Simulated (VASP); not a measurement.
Crystal: InGaO2.

```
In Ga O
1.0
     1.54287    1.02737    6.71510
    -3.04366    1.98427   13.42988
    -0.01999   -1.62389    6.66258
In Ga O
2 2 4
Direct
  0.99962 0.99089 0.02259
  0.98472 0.51132 0.00338
  0.48923 0.24746 0.51557
  0.47523 0.74979 0.52180
  0.12747 0.05809 0.11197
  0.12903 0.56290 0.10174
  0.91365 0.45335 0.83886
  0.90463 0.93412 0.89293
```

The cell was built by a generator and needn't be a form met in nature.

```yaml
Program: VASP 6.6.1
Task: relaxation of cell and atoms
Functional: PBE
Potentials_or_basis: VASP PAW PBE potentials, release 64 (In_d, Ga_d, O)
Cutoff: 520 eV
k_mesh: 9 × 5 × 9
Occupations: gaussian, width 0.15 eV
Spin: no spin polarisation
```

At the start: pressure -1.0 GPa; volume 13.51 Å³/atom.

Q: How do energy, volume and symmetry change on relaxing?

A: Over 15 steps the energy falls by 41.2 meV/atom and the volume is 13.26 Å³/atom (-1.9 %); space group C2 (No. 5, to 0.05 Å).

Step by step:
| step | energy change (eV) | largest force (eV/Å) | pressure (GPa) | volume (Å³) |
| --- | --- | --- | --- | --- |
| 1 | 0.0000 | 1.6107 | -1.04 | 108.06 |
| 2 | -0.2556 | 0.6433 | -0.79 | 106.67 |
| 3 | -0.2588 | 0.6162 | -0.33 | 106.47 |
| 4 | -0.3156 | 0.2127 | 0.49 | 105.73 |
| 5 | -0.3185 | 0.1706 | 0.59 | 105.54 |
| 6 | -0.3264 | 0.1071 | -0.27 | 106.30 |
| 7 | -0.3265 | 0.1043 | -0.57 | 106.40 |
| 8 | -0.3286 | 0.0688 | 0.12 | 105.94 |
| 9 | -0.3286 | 0.0686 | 0.01 | 106.01 |
| 10 | -0.3286 | 0.0678 | 0.21 | 105.99 |
| 11 | -0.3286 | 0.0694 | 0.18 | 106.00 |
| 12 | -0.3292 | 0.0475 | 0.00 | 106.11 |
| 13 | -0.3292 | 0.0404 | 0.01 | 106.11 |
| 14 | -0.3292 | 0.0414 | -0.06 | 106.11 |
| 15 | -0.3295 | 0.0126 | 0.00 | 106.06 |

Final structure:
```yaml
crystal:
  lattice:
    - [1.51805, 0.87966, 6.62335]
    - [-3.04773, 1.75961, 13.24862]
    - [-0.00215, -1.75206, 6.62386]
  atoms:
    - { symbol: In, position: [0.99608, 0.00109, 0.00782] }
    - { symbol: In, position: [0.99648, 0.50111, 0.00752] }
    - { symbol: Ga, position: [0.50570, 0.25103, 0.49836] }
    - { symbol: Ga, position: [0.50531, 0.75107, 0.49841] }
    - { symbol: O, position: [0.11975, 0.05874, 0.11425] }
    - { symbol: O, position: [0.12032, 0.55879, 0.11385] }
    - { symbol: O, position: [0.89044, 0.44296, 0.88404] }
    - { symbol: O, position: [0.88950, 0.94314, 0.88458] }
```

The PBE cell relaxation behind this (8 atoms in its input) took 1.8 h (wall time) on 8 MPI ranks of Intel Xeon Platinum 8375C (Ice Lake). Command: `mpirun -np 8 vasp_std > vasp.out`. The host was shared with other jobs.
